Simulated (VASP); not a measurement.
VASP runs on HfSi₂ (space group Cmcm) share one base input (PBE GGA, plane waves, VASP's PBE PAW potentials (set 64)) and change the settings named in each case.

KPOINTS:
```
kpoints
0
gamma
7 7 7
```

### POSCAR
```
HfSi2
1
    1.8441770000    -7.3791190000     0.0000000000
    1.8441770000     7.3791190000     0.0000000000
    0.0000000000     0.0000000000     3.6902040000
Hf Si
2 4
Direct
  0.8942600000   0.1057400000   0.2500000000
  0.1057400000   0.8942600000   0.7500000000
  0.2502100000   0.7497900000   0.2500000000
  0.7497900000   0.2502100000   0.7500000000
  0.4471700000   0.5528300000   0.7500000000
  0.5528300000   0.4471700000   0.2500000000
```

### INCAR
```
SYSTEM=HfSi2
LREAL=F
ISMEAR=0   # Gaussian
GGA=PE   # PBE
EDIFF=1E-6
LWAVE=F
SIGMA=0.136   # width (eV)
LASPH=T   # aspherical one-centre terms
LMAXMIX=6   # l cut-off of mixed one-centre charges
ALGO=Normal   # blocked Davidson
ENCUT=300   # plane-wave cut-off (eV)
ISIF=2
PREC=Accurate
LCHARG=F
NELM=100   # most electronic steps
```

POTCAR, in this order: Hf_pv Si (PBE.64 set). Program: vasp_std.

| change | E(σ→0) (eV/atom) | pressure (GPa) | −TS (eV) |
|---|---|---|---|
| base run | -7.4805 | -2.83 | -0.0104 |
| GGA = PS | -7.9746 | [?] | -0.0103 |
| GGA_COMPAT = .FALSE., LNONCOLLINEAR = .TRUE., LSORBIT = .TRUE., MAGMOM = 0.0 0.0 0.0 0.0 0.0 0.0 0.0 0.0 0.0 0.0 0.0 0.0 0.0 0.0 0.0 0.0 0.0 0.0, program vasp_ncl | -7.7057 | [?] | -0.0103 |
| KPOINTS 5×5×5 Γ-centred mesh | -7.4790 | -2.61 | -0.0166 |

What belongs in the gaps?

- GGA = PS, pressure (GPa): -6.54
- GGA_COMPAT = .FALSE., LNONCOLLINEAR = .TRUE., LSORBIT = .TRUE., MAGMOM = 0.0 0.0 0.0 0.0 0.0 0.0 0.0 0.0 0.0 0.0 0.0 0.0 0.0 0.0 0.0 0.0 0.0 0.0, program vasp_ncl, pressure (GPa): -2.89

Energies of different potentials or functionals have different zeros.  Unless said otherwise, spin-orbit coupling is left out, though it shifts the bands of the heavy elements here. At 300 eV the pressure can carry a Pulay error.

Left out are runs that ran out of time, are held back, or changed the cell or the kind of run, fixed moments of cells without a moment, rows past the twelfth, gaps on odd meshes, pressures of charged cells and columns that move by less than the noise.

The structure comes from a computed database's HfSi2 entry; how it stands against other phases isn't given here. The cell was not relaxed at this level, its lattice was scaled by up to 2.5 %.
